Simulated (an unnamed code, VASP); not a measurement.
# Cross-check of SnO between VASP and the unnamed code, part 2 of 2

One calculation is typed for both programs; each brings its own data sets and cutoff. How far apart do they land? The cell is generated by rule, not measured, and may not be a known phase. The cell is taken from a series of runs on this material, whose earlier steps may have relaxed or scaled it; both programs get it as it stands.

VASP 6.6.1 and the unnamed code.

So far: The starting structure; VASP: zone-centre phonons, PBEsol.

**2. VASP: zone-centre phonons, PBEsol (continued)**

Level of this step: PBEsol; plane waves and PAW (Sn_d, O); invented cell (VASP).

Numbers of over 12 decimals in the logs are rounded to 6 here.

Parts of OUTCAR (step 2):

```text
ion  position               nearest neighbor table
   1  0.750  0.000  0.789-   3 2.23   3 2.23   4 2.72   4 2.72   4 2.72   4 2.72   2 3.12   2 3.12
                             2 3.71   2 3.71
   2  0.250  0.000  0.211-   4 2.23   4 2.23   3 2.72   3 2.72   3 2.72   3 2.72   1 3.12   1 3.12
                             1 3.71   1 3.71
   3  0.750  0.500  0.120-   1 2.23   1 2.23   2 2.72   2 2.72   2 2.72   2 2.72
   4  0.250  0.500  0.880-   2 2.23   2 2.23   1 2.72   1 2.72   1 2.72   1 2.72

  LATTYP: Found a simple orthorhombic cell.
 ALAT       =     2.9218142890
 B/A-ratio  =     1.5395302316
 C/A-ratio  =     1.7482493390

 Subroutine GETGRP returns: Found  8 space group operations
 (whereof  4 operations were pure point group operations)

The static configuration has the point symmetry C_2h.
 The point group associated with its full space group is D_2h.

 Found    175 irreducible k-points:

   k-points           NKPTS =    175   k-points in BZ     NKDIM =    175   number of bands    NBANDS=     26

   dimension x,y,z NGX =    36 NGY =   24 NGZ =   42
   dimension x,y,z NGXF=    72 NGYF=   48 NGZF=   84

   ENCUT  =  600.0 eV  44.10 Ry    6.64 a.u.   8.98  5.84 10.20*2*pi/ulx,y,z

   NELECT =      40.0000    total number of electrons

 k-points in reciprocal lattice and weights: Automatic mesh
   0.00000000  0.00000000  0.00000000       0.001
   0.12500000  0.00000000  0.00000000       0.003
   0.25000000  0.00000000  0.00000000       0.003
   0.37500000  0.00000000  0.00000000       0.003
   0.50000000  0.00000000  0.00000000       0.001
   0.00000000  0.08333333  0.00000000       0.003
   0.12500000  0.08333333  0.00000000       0.005
   0.25000000  0.08333333  0.00000000       0.005
   0.37500000  0.08333333  0.00000000       0.005
[...]
0.37500000  0.50000000  0.50000000       0.003
   0.50000000  0.50000000  0.50000000       0.001

 average (electrostatic) potential at core
       1 -99.8566       2 -99.8566       3 -68.1287       4 -68.1287

  Total       -0.0120281      0.0510418      0.1180630      0.0000000      0.0000000     -0.0000000
  in kB       -0.2870512      1.2181108      2.8175722      0.0000000      0.0000000     -0.0000000
  external PRESSURE =       1.2495439 kB  Pullay stress =       0.0000000 kB

  energy-cutoff  :      600.00
  volume of cell :       67.14
      direct lattice vectors                 reciprocal lattice vectors
     4.498221429  0.000000000  0.000000000     0.222310088  0.000000000  0.000000000
     0.000000000  2.921814289  0.000000000     0.000000000  0.342253101  0.000000000
     0.000000000  0.000000000  5.108059899     0.000000000  0.000000000  0.195769043

 POSITION                                       TOTAL-FORCE (eV/Angst)
 -----------------------------------------------------------------------------------
      3.37367      0.00000      4.02997         0.000000     -0.000000     -0.069056
      1.12456      0.00000      1.07809        -0.000000     -0.000000      0.069056
      3.37367      1.46091      0.61144         0.000000     -0.000000      0.043036
      1.12456      1.46091      4.49662         0.000000      0.000000     -0.043036
 -----------------------------------------------------------------------------------
    total drift:                                0.000000     -0.000000      0.000000

 Eigenvectors and eigenvalues of the dynamical matrix
 ----------------------------------------------------

   1 f  =   12.382871 THz    77.803873 2PiTHz  413.048114 cm-1    51.211416 meV
             X         Y         Z           dx          dy          dz
      3.373666  0.000000  4.029965     0.079469   -0.000000   -0.000000
      1.124555  0.000000  1.078095    -0.079469    0.000000    0.000000
      3.373666  1.460907  0.611442    -0.702627   -0.000000    0.000000
      1.124555  1.460907  4.496618     0.702627    0.000000   -0.000000

   2 f  =   11.186704 THz    70.288133 2PiTHz  373.148272 cm-1    46.264469 meV
             X         Y         Z           dx          dy          dz
      3.373666  0.000000  4.029965     0.000000    0.000000    0.165530
      1.124555  0.000000  1.078095    -0.000000    0.000000   -0.165530
      3.373666  1.460907  0.611442    -0.000000   -0.000000   -0.687459
      1.124555  1.460907  4.496618     0.000000   -0.000000    0.687459

   3 f  =   11.079655 THz    69.615523 2PiTHz  369.577495 cm-1    45.821749 meV
             X         Y         Z           dx          dy          dz
      3.373666  0.000000  4.029965     0.000000   -0.000000    0.244036
      1.124555  0.000000  1.078095    -0.000000    0.000000    0.244036
      3.373666  1.460907  0.611442    -0.000000   -0.000000   -0.663661
      1.124555  1.460907  4.496618     0.000000   -0.000000   -0.663661

   4 f  =    5.072912 THz    31.874048 2PiTHz  169.214142 cm-1    20.979870 meV
             X         Y         Z           dx          dy          dz
      3.373666  0.000000  4.029965    -0.000000   -0.000000   -0.687459
      1.124555  0.000000  1.078095     0.000000    0.000000    0.687459
      3.373666  1.460907  0.611442     0.000000   -0.000000   -0.165530
      1.124555  1.460907  4.496618     0.000000   -0.000000    0.165530

   5 f  =    2.554545 THz    16.050677 2PiTHz   85.210436 cm-1    10.564743 meV
             X         Y         Z           dx          dy          dz
      3.373666  0.000000  4.029965     0.702627   -0.000000    0.000000
      1.124555  0.000000  1.078095    -0.702627    0.000000    0.000000
      3.373666  1.460907  0.611442     0.079469    0.000000    0.000000
      1.124555  1.460907  4.496618    -0.079469   -0.000000    0.000000

   6 f  =    2.462966 THz    15.475270 2PiTHz   82.155691 cm-1    10.186003 meV
             X         Y         Z           dx          dy          dz
      3.373666  0.000000  4.029965     0.000000    0.645587   -0.000000
      1.124555  0.000000  1.078095    -0.000000   -0.645587    0.000000
      3.373666  1.460907  0.611442     0.000000   -0.288474   -0.000000
      1.124555  1.460907  4.496618    -0.000000    0.288474    0.000000

   7 f  =    0.011547 THz     0.072549 2PiTHz    0.385152 cm-1     0.047753 meV
             X         Y         Z           dx          dy          dz
      3.373666  0.000000  4.029965     0.000000   -0.662847    0.000000
      1.124555  0.000000  1.078095     0.000000   -0.662847    0.000000
      3.373666  1.460907  0.611442     0.000000   -0.246238    0.000000
      1.124555  1.460907  4.496618     0.000000   -0.246238    0.000000

   8 f  =    0.006810 THz     0.042786 2PiTHz    0.227145 cm-1     0.028162 meV
             X         Y         Z           dx          dy          dz
      3.373666  0.000000  4.029965     0.664058    0.000000   -0.000000
      1.124555  0.000000  1.078095     0.664058    0.000000   -0.000000
      3.373666  1.460907  0.611442     0.242955    0.000000   -0.000000
      1.124555  1.460907  4.496618     0.242955    0.000000   -0.000000

   9 f/i=    0.005706 THz     0.035853 2PiTHz    0.190339 cm-1     0.023599 meV
             X         Y         Z           dx          dy          dz
      3.373666  0.000000  4.029965    -0.000000   -0.000000   -0.663661
      1.124555  0.000000  1.078095    -0.000000   -0.000000   -0.663661
      3.373666  1.460907  0.611442    -0.000000   -0.000000   -0.244036
      1.124555  1.460907  4.496618    -0.000000   -0.000000   -0.244036

  10 f/i=    3.010410 THz    18.914963 2PiTHz  100.416466 cm-1    12.450049 meV
             X         Y         Z           dx          dy          dz
      3.373666  0.000000  4.029965    -0.000000    0.246238   -0.000000
      1.124555  0.000000  1.078095    -0.000000    0.246238   -0.000000
      3.373666  1.460907  0.611442     0.000000   -0.662847    0.000000
      1.124555  1.460907  4.496618     0.000000   -0.662847   -0.000000

  11 f/i=    6.116885 THz    38.433521 2PiTHz  204.037317 cm-1    25.297392 meV
             X         Y         Z           dx          dy          dz
      3.373666  0.000000  4.029965    -0.242955    0.000000    0.000000
      1.124555  0.000000  1.078095    -0.242955   -0.000000    0.000000
      3.373666  1.460907  0.611442     0.664058    0.000000    0.000000
      1.124555  1.460907  4.496618     0.664058    0.000000    0.000000

  12 f/i=    6.844082 THz    43.002633 2PiTHz  228.293991 cm-1    28.304835 meV
             X         Y         Z           dx          dy          dz
      3.373666  0.000000  4.029965     0.000000    0.288474    0.000000
      1.124555  0.000000  1.078095     0.000000   -0.288474    0.000000
      3.373666  1.460907  0.611442    -0.000000    0.645587    0.000000
      1.124555  1.460907  4.496618     0.000000   -0.645587   -0.000000

 ELASTIC MODULI CONTR FROM IONIC RELAXATION (kBar)
 Direction    XX          YY          ZZ          XY          YZ          ZX
 --------------------------------------------------------------------------------
 XX        -845.5657   -348.9189   -964.4271      0.0000      0.0000     -0.0000
 YY        -348.9189   -169.2536   -430.6162      0.0000      0.0000     -0.0000
 ZZ        -964.4271   -430.6162  -1142.1751      0.0000      0.0000     -0.0000
 XY           0.0000      0.0000      0.0000      0.0000      0.0000      0.0000
 YZ           0.0000      0.0000      0.0000      0.0000     -3.8308     -0.0000
 ZX          -0.0000     -0.0000     -0.0000      0.0000     -0.0000   -449.0286
 --------------------------------------------------------------------------------
```

Energies printed during the response cycles are not total energies of the cell. The PAW data sets were made with PBE, which is usual practice but a small mismatch for other functionals.

**3. The unnamed code: zone-centre phonons, PBEsol**

The unnamed code runs on its default PAW (the set named soft_2) files.

The same cell, functional, mesh and smearing now go to the unnamed code, which takes its cutoff from its data sets.

File input.yaml:

```yaml
crystal:
  lattice:
    - [4.4982214289, 0.0, 0.0]
    - [0.0, 2.921814289, 0.0]
    - [0.0, 0.0, 5.1080598994]
  atoms:
    - { symbol: Sn, position: [0.75, 0.0, 0.7889424651] }
    - { symbol: Sn, position: [0.25, 0.0, 0.2110575349] }
    - { symbol: O, position: [0.75, 0.5, 0.1197014433] }
    - { symbol: O, position: [0.25, 0.5, 0.8802985567] }
kpoints:
  mp_grid: { grid: [8, 12, 8] }
hamiltonian:
  xc: pbesol
scf:
  occupations: { method: methfessel_paxton, width: 0.15 }
output:
  eigenvalues: true
phonons:
  method: dfpt
```

Launch:

```
dft run input.yaml --threads 4 --pin off --max-ram 7168MiB --backend cpu --events-out ev --progress --plain --runs-dir out
```

Log:

```text
zone centre: on kpoints.mp_grid the ground state, and the responses unless they are solved on pairs of k-points, stand on 175 of the mesh's 768 k-points, reduced under 4 symmetry operations, with k and −k counted as one. Each operation leaves every solved displacement unchanged or reverses it
Engine: dft, aarch64-unknown-linux-gnu
Pseudopotentials: kind: paw
Pseudopotential: Sn, paw, valence charge 14, recommended cutoff 420 eV (normal), Sn.paw
Pseudopotential: O, paw, valence charge 6, recommended cutoff 420 eV (normal), O.paw
Functional definition: PBEsol
  exchange = pbesol_x
  correlation = pbesol_c
Crystal: 4 atoms, lattice volume = 67.135 Å³
Basis set: ecut = 420 eV, 1307 PW (Γ), exchange–correlation on 64×40×72 points (8 copies of the dense FFT grid, shifted against one another)
Bands: 24, of which v1, the nominal top of the filled ones, is band 20 counted from 1 (19 counted from 0)
Symmetry: 8 space group operations
k-points: 175 of 768 (irreducible under 4 space group operations, time reversal used)
Non-local potential: Sn, projectors of the file, l = 0: 2, l = 1: 2, l = 2: 2, l = 3: 2
Non-local potential: O, projectors of the file, l = 0: 2, l = 1: 2, l = 2: 1
PAW form: soft (Blöchl's): semilocal exchange-correlation on the pseudo side does not see the compensation charge
PAW frozen core: Sn, regenerated for the run's functional, and the local potential with it (the file was generated under x = pbe(κ = 0.804, μ = 0.219515), c = pbe(β = 0.066725))
PAW frozen core: O, regenerated for the run's functional, and the local potential with it (the file was generated under x = pbe(κ = 0.804, μ = 0.219515), c = pbe(β = 0.066725))
PAW one-centre angular grid: Sn, 590 points (default); XC on 64 Gauss nodes
PAW one-centre angular grid: O, 110 points (default); XC on 64 Gauss nodes
Initial density: superposition of atomic densities (neutral atoms: chi_scale 0, normalization atom), corrected by the library's trained network
Initial wavefunctions: pseudopotential atomic-orbital guess
Functional: x = pbesol(κ = 0.804, μ = 0.123457), c = pbesol(β = 0.046)
SCF iter   1: F=—  HF=-13019.114368 eV  |F-HF|=—  |Δ(HF+E_count)|=         —  Δρ=1.60e-2  dr2=1.61e-1  ethr=1.77e-3  ⟨swp⟩=5.4  Hψ=18753  notcnv=0
preconditioner: auto → Kerker (q_TF=auto, 2.503 Å⁻¹)  [metal: Δε(μ)=0.032 eV  Ē_g=17.305 eV  σ=0.150 eV  W_gap=0.18  n_scr=16 (ndim 8)  ℏωp=28.7 eV  f_vac=0.004  D(μ)=0.11/eV (n_scr^D=0)]
SCF iter   2: F=—  HF=-13019.084339 eV  |F-HF|=—  |Δ(HF+E_count)|=   3.00e-2  S|Δr|=    0.00e0  Δρ=6.26e-3  dr2=2.89e-2  ethr=4.03e-4  ⟨swp⟩=1.1  Hψ=5625  notcnv=0
SCF iter   3: F=—  HF=-13019.078860 eV  |F-HF|=—  |Δ(HF+E_count)|=   5.48e-3  S|Δr|=    0.00e0  Δρ=1.12e-3  dr2=7.25e-4  ethr=7.22e-5  ⟨swp⟩=2.0  Hψ=5292  notcnv=0
SCF iter   4: F=—  HF=-13019.078806 eV  |F-HF|=—  |Δ(HF+E_count)|=   5.36e-5  S|Δr|=    0.00e0  Δρ=1.78e-4  dr2=1.97e-5  ethr=1.81e-6  ⟨swp⟩=2.2  Hψ=6106  notcnv=0
SCF iter   5: F=—  HF=-13019.078800 eV  |F-HF|=—  |Δ(HF+E_count)|=   5.62e-6  S|Δr|=    0.00e0  Δρ=7.09e-5  dr2=4.37e-6  ethr=4.92e-8  ⟨swp⟩=2.1  Hψ=7627  notcnv=0
SCF iter   6: F=—  HF=-13019.078802 eV  |F-HF|=—  |Δ(HF+E_count)|=   1.21e-6  S|Δr|=    0.00e0  Δρ=1.92e-5  dr2=3.03e-7  ethr=1.09e-8  ⟨swp⟩=2.3  Hψ=6358  notcnv=0
SCF iter   7: F=—  HF=-13019.078802 eV  |F-HF|=—  |Δ(HF+E_count)|=   1.37e-9  S|Δr|=    0.00e0  Δρ=5.33e-6  dr2=2.20e-8  ethr=7.59e-10  ⟨swp⟩=2.8  Hψ=7696  notcnv=0
SCF iter   8: F=—  HF=-13019.078802 eV  |F-HF|=—  |Δ(HF+E_count)|=   1.51e-8  S|Δr|=    0.00e0  Δρ=1.29e-6  dr2=1.39e-9  ethr=5.49e-11  ⟨swp⟩=2.0  Hψ=5494  notcnv=0
SCF iter   9: F=—  HF=-13019.078802 eV  |F-HF|=—  |Δ(HF+E_count)|=  4.40e-10  S|Δr|=    0.00e0  Δρ=2.66e-7  dr2=6.39e-11  ethr=3.48e-12  ⟨swp⟩=2.0  Hψ=5543  notcnv=0
SCF iter  10: F=-13019.078802 eV  HF=-13019.078802 eV  |F-HF|=3.64e-12  |Δ(HF+E_count)|=  1.82e-11  S|Δr|=    0.00e0  Δρ=8.04e-8  dr2=4.79e-12  ethr=1.00e-12  ⟨swp⟩=6.1  Hψ=19652  notcnv=0
SCF 1 converged in 10 iterations: F = -13019.078802 eV  dr2 = 4.79e-12
  greatest PAW one-centre occupation: 0.993 electrons in one spin orbital (limit 2), on the Sn atom at site 1 (counted from 0), in its partial waves of l = 2
DFPT response loops at Γ: preconditioner auto → Kerker (q_TF=auto, 2.503 Å⁻¹) (partly filled bands, converged f_vac=0.000); β = 1.00, the filter's whole step (`scf.mixing.beta` (0.50) is not read by the response loops under this deck's `scf.mixing.preconditioner`; to damp them name `kerker` or `kerker_dos`, under which they read `scf.mixing.beta`, and type it under 1.00, their step now; both keys bind the ground state too); Broyden in place of MSR1
SCF converged after 10 iterations
Stability not checked: this state was not tested for a lower state beside it, because cold or Methfessel-Paxton smearing, or corrected tetrahedra, fill the levels in a way that the test cannot read (fill_not_monotonic; see scf.lower_state_search)
Free energy (F): -13019.078802 eV
Harris-Foulkes:  -13019.078802 eV  (|F-HF|=3.64e-12)
Internal energy: -13019.078935 eV  (E = F + TS)
E sigma→0 (E₀):  -13019.078835 eV
Entropy (-TS):   0.000133 eV (0.033 meV/atom)
Fermi energy:    9.762541 eV
Step filling:    the computed levels leave a gap of 0.0489 eV = 0.3 smearing widths at the electron count; against every level under it full and every level over it empty, smearing changes F+E_penalty+E_count by +0.061 meV and its σ→0 estimate by +0.028 meV
--- Per-component energies (eV) ---
  E_band       = -169.603685
  E_kinetic    = 719.711431
  E_local      = -2558.085930  (includes V_loc(G=0)·N_el)
  E_nonlocal   = 35.402336
  E_hartree    = 1394.065457
  E_xc         = -905.300646
  E_vxc        = -381.756610  (∫ρ·V_xc dr)
  E_paw        = -8429.890610  (= ΣΔE_a)
  E_vpaw       = -773.010538  (= ΣTr[D̂ρ^β])
  E_aug_tail   = 0.004721  (compensation charges beyond the density's cutoff)
  E_ewald      = -3275.625950
  E_core_change = 0.640255  (= ΣΔE_core)
  E_smearing   = 0.000133  (= −TS)
  E_closure    = -0.000000  (closes the sum)
  Σ components = -13019.078802   (vs F -13019.078802, Δ=0.00e0)
--- Band table (eV; the first three rows and the last of 175) ---
  k-point 0: bands = [... 16 lower, 7.0360, 7.7144, 8.0104, 8.5789, 12.1150, 12.9817, 14.9542, 17.3314]
  k-point 1: bands = [... 16 lower, 7.0412, 7.6710, 8.0115, 8.6378, 12.0412, 12.9392, 14.9182, 16.5467]
  k-point 2: bands = [... 16 lower, 7.0537, 7.5636, 8.0136, 8.7034, 11.9627, 12.8432, 14.8520, 15.2789]
  k-point 174: bands = [... 16 lower, 7.2396, 7.2396, 7.9215, 7.9215, 11.8322, 11.8322, 13.7618, 13.7618]
--- Phonons (Γ-DFPT): 6 representative perturbations + reference, on 175 of 768 k-points (Σ response iterations 20) ---
  k mesh reduced under 4 symmetry operations, with k and −k counted as one. Each operation leaves every solved displacement unchanged or reverses it
  ASR residual: 4.331e-5 → 0.000e0 eV/Å²; symmetrization residual: 5.849e-6 eV/Å²
  ASR residual per site (eV/Å²): 4.33e-5 4.33e-5 1.02e-5 1.02e-5
  Γ frequencies (cm⁻¹): -231.18 -206.78 -110.68 0.00 0.00 0.00 76.83 81.80 168.60 364.78 369.71 412.39
  non-analytic LO–TO correction: not included (Born effective charges unavailable; polar crystals: no LO–TO splitting at Γ)
```

It took 44 s on 4 threads of Arm Neoverse V2, shared host.

**4. Differences**

Known differences besides the PAW data sets themselves: the cutoff is 420 eV in the unnamed code and 600 eV in VASP; the unnamed code makes its cores anew for this functional, VASP keeps those of its PBE data sets. Total energies have different zeros and are not compared.

Both answers:

```csv
quantity,unnamed code,VASP,difference
mode 1 (cm⁻¹),-231.2,-228.3,+1.26 %
mode 2 (cm⁻¹),-206.8,-204.0,+1.34 %
mode 3 (cm⁻¹),-110.7,-100.4,+10.22 %
mode 7 (cm⁻¹),76.8,82.2,-6.48 %
mode 8 (cm⁻¹),81.8,85.2,-4.00 %
mode 9 (cm⁻¹),168.6,169.2,-0.36 %
mode 10 (cm⁻¹),364.8,369.6,-1.30 %
mode 11 (cm⁻¹),369.7,373.1,-0.92 %
mode 12 (cm⁻¹),412.4,413.0,-0.16 %
```

**5. Summary of results**

```json
{
 "difference in mode 3 (zone-centre phonons, PBEsol)": "10 %"
}
```

What this shows: The difference in mode 3 is 10 % (zone-centre phonons, PBEsol), beyond the 3 % picked in this series as the mark of a large difference. No further run was made for the zone-centre phonons, PBEsol pair, so its cause stays open. Differences of this kind measure data sets and numerical settings, not the functional's error against experiment.

[Lines on the potential files, build, host, timing and source positions are cut from VASP's logs without a mark.]

[Logs are printed without paths, hosts, clocks, repeated set-up lines and the standing remarks that a program may print on its own settings, such as how far it seeks lower states.]

[Hosts, paths, dates, database ids (printed as entryN), source tags and the programs' standing remarks are cut or masked in the printed files.]
